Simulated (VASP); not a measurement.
Given:

```yaml
crystal:
  lattice:
    - [0.00000, 2.85484, 2.85484]
    - [2.85484, 0.00000, 2.85484]
    - [2.85484, 2.85484, 0.00000]
  atoms:
    - { symbol: Li, position: [0.25000, 0.25000, 0.25000] }
    - { symbol: Li, position: [0.75000, 0.75000, 0.75000] }
    - { symbol: S, position: [0.00000, 0.00000, 0.00000] }
```

These are PBE GGA, VASP's PBE PAW potentials (set 64) (plane waves; VASP) values and carry that method's errors. Numerical set-up: 600 eV cut-off, 6×6×6 Γ-centred mesh, Gaussian smearing of 0.050 eV, potentials Li_sv S.

Stress in GPa, positive for a compressed cell; the cube axes lie along x, y and z, and the ions stay on their sites.

```
strain                        σxx    σyy    σzz
--------------------------  -----  -----  -----
none                        -0.21  -0.21  -0.21
εxx = -0.5 %, εzz = -0.5 %   0.32  -0.01   0.32
εyy = +2.0 %                -0.54  -1.83  -0.54
εxx = -2.0 %                 1.51   0.20   0.20
εyy = +0.5 %                -0.29  -0.62  -0.29
εxx = +0.5 %                -0.62  -0.30  -0.30
```

Q: Fit C11 and C12 to these rows, and predict the stress for εyy = +3.0 %.

A: Least squares on Δσ_i = −C11 ε_i − C12 (ε_j + ε_k) over all components shown gives C11 = 84 GPa and C12 = 19 GPa, and so σxx, σyy, σzz = -0.77, -2.72, -0.77 GPa. The run gave -0.69, -2.61, -0.69 GPa; the difference holds the non-linear terms and numerical noise.

Left out are shears, moved atoms, failed runs and, from the fit, strains over 2.5 %.

The compound is Li2S in the antifluorite structure.
